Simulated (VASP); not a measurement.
A convergence study with VASP on InSb (zinc blende): a few settings are varied, all else stays as given below, so the limit is that of these other settings.

```
CELL_PARAMETERS angstrom
      0.00000     3.24000     3.24000
      3.24000     0.00000     3.24000
      3.24000     3.24000     0.00000
ATOMIC_POSITIONS crystal
  In 0.00000 0.00000 0.00000
  Sb 0.25000 0.25000 0.25000
```

Computed with HSE06 screened hybrid, VASP's PBE PAW potentials (set 64) (plane waves; VASP). The last row used: 520 eV cut-off, 4×4×4 Γ-centred mesh, Gaussian smearing of 0.050 eV, potentials In_d Sb.

Gaps are read on the run's mesh, which can miss a band edge.

```
setting                           E (eV/atom)  pressure (GPa)  gap on the mesh (eV)  electronic steps
--------------------------------  -----------  --------------  --------------------  ----------------
ENCUT = 300, PRECFOCK = Fast          -4.1798            0.90                 0.573                21
ENCUT = 400, PRECFOCK = Fast                …               …                     …                21
ENCUT = 520, PRECFOCK = Fast          -4.1814            1.13                 0.576                21
ENCUT = 300, PRECFOCK = Normal        -4.1798            0.90                 0.573                21
ENCUT = 400, PRECFOCK = Normal        -4.1814            1.11                 0.576                21
ENCUT = 520, PRECFOCK = Normal        -4.1814            1.13                 0.576                21
ENCUT = 300, PRECFOCK = Accurate      -4.1798            0.90                 0.573                21
ENCUT = 400, PRECFOCK = Accurate      -4.1814            1.11                 0.576                21
ENCUT = 520, PRECFOCK = Accurate      -4.1814            1.13                 0.576                21
```

Task: Complete the blanks.

Result: 
- ENCUT = 400, PRECFOCK = Fast, E (eV/atom): -4.1813
- ENCUT = 400, PRECFOCK = Fast, pressure (GPa): 1.12
- ENCUT = 400, PRECFOCK = Fast, gap on the mesh (eV): 0.577

Left out are rungs that failed or repeat a setting and relaxations that didn't move; long series are thinned to 24 rows.

The compound is InSb in the zinc blende structure. The cell was not relaxed at this level.
